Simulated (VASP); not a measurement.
All values below come from PBE GGA, VASP's PBE PAW potentials (set 64) (plane waves; VASP).

The input files of a VASP run:

KPOINTS:
```
Automatic mesh
0
gamma
 9 9 7
0 0 0
```

### INCAR
```
! general
SYSTEM  = BRh
PREC    = Accurate
ENCUT   = 520
LREAL   = .FALSE.
LASPH   = .TRUE.
NBANDS  = 26

! electronic loop
EDIFF   = 1E-6
NELM    = 100
ALGO    = Normal
LMAXMIX = 4

! smearing
ISMEAR  = 1
SIGMA   = 0.1

! functional
GGA     = PE

! ions
ISIF    = 2

! output
LWAVE   = .FALSE.
LCHARG  = .FALSE.
```

**POSCAR**
```
BRh
1
    3.3770700000     0.0000000000     0.0000000000
   -1.6885350000     2.9246280000     0.0000000000
    0.0000000000     0.0000000000     4.0956800000
B Rh
2 2
Direct
  0.0000000000   0.0000000000   0.0000000000
  0.0000000000   0.0000000000   0.5000000000
  0.6666670000   0.3333330000   0.7500000000
  0.3333330000   0.6666670000   0.2500000000
```

POTCAR, in this order: B Rh_pv (PBE.64 set). Program: vasp_std.

The resulting files:

File OSZICAR:
```
       N       E                     dE             d eps       ncg     rms          rms(c)
DAV:   1     0.374212033142E+03    0.37421E+03   -0.22080E+04  2504   0.154E+03
DAV:   2    -0.202537629450E+02   -0.39447E+03   -0.38271E+03  2626   0.458E+02
DAV:   3    -0.321192393750E+02   -0.11865E+02   -0.11708E+02  3002   0.837E+01
DAV:   4    -0.322201843214E+02   -0.10094E+00   -0.10075E+00  2754   0.777E+00
DAV:   5    -0.322212489488E+02   -0.10646E-02   -0.10646E-02  2916   0.845E-01    0.246E+01
DAV:   6    -0.298955141762E+02    0.23257E+01   -0.11696E+01  2744   0.326E+01    0.606E+00
DAV:   7    -0.295047813648E+02    0.39073E+00   -0.20326E+00  2682   0.138E+01    0.534E+00
DAV:   8    -0.294882030298E+02    0.16578E-01   -0.42427E-02  2754   0.163E+00    0.112E+00
DAV:   9    -0.294866301676E+02    0.15729E-02   -0.47203E-03  2840   0.621E-01    0.982E-02
DAV:  10    -0.294865577924E+02    0.72375E-04   -0.31595E-04  2678   0.160E-01    0.239E-02
DAV:  11    -0.294865510752E+02    0.67172E-05   -0.14870E-05  2778   0.392E-02    0.796E-03
DAV:  12    -0.294865503459E+02    0.72930E-06   -0.11385E-06  1702   0.816E-03
   1 F= -.29486550E+02 E0= -.29486487E+02  d E =-.190737E-03
```

File OUTCAR:
```
------------------------ aborting loop because EDIFF is reached ----------------------------------------
  FORCE on cell =-STRESS in cart. coord.  units (eV):
  Direction    XX          YY          ZZ          XY          YZ          ZX
  --------------------------------------------------------------------------------------
  Total        0.8041283      0.8041281      0.9914863      0.0000000      0.0000000      0.0000000
  in kB       31.8492520     31.8492430     39.2699731      0.0000000      0.0000000      0.0000000
  external PRESSURE =      34.3228227 kB  Pullay stress =       0.0000000 kB
  volume of cell :       40.45
      direct lattice vectors                 reciprocal lattice vectors
     3.377070000  0.000000000  0.000000000     0.296114679  0.170961914  0.000000000
    -1.688535000  2.924628000  0.000000000     0.000000000  0.341923828  0.000000000
     0.000000000  0.000000000  4.095680000     0.000000000  0.000000000  0.244159700
 POSITION                                       TOTAL-FORCE (eV/Angst)
 -----------------------------------------------------------------------------------
      0.00000      0.00000      0.00000         0.000000     -0.000000      0.000000
      0.00000      0.00000      2.04784         0.000000     -0.000000      0.000000
      1.68854      0.97488      3.07176        -0.000000      0.000000     -0.000000
     -0.00000      1.94975      1.02392        -0.000000      0.000000     -0.000000
 -----------------------------------------------------------------------------------
    total drift:                               -0.000000      0.000000      0.000000
  FREE ENERGIE OF THE ION-ELECTRON SYSTEM (eV)
  ---------------------------------------------------
  free  energy   TOTEN  =       -29.4865503459 eV

  energy  without entropy=      -29.4863596087  energy(sigma->0) =      -29.48648677
```
(Selected blocks of OUTCAR.)

The structure comes from a computed database's BRh entry (P6_3/mmc); how it stands against other phases isn't given here. The cell was not relaxed at this level. The run is one of a series of settings (NBANDS = 26 against the base run), some of them coarse on purpose.
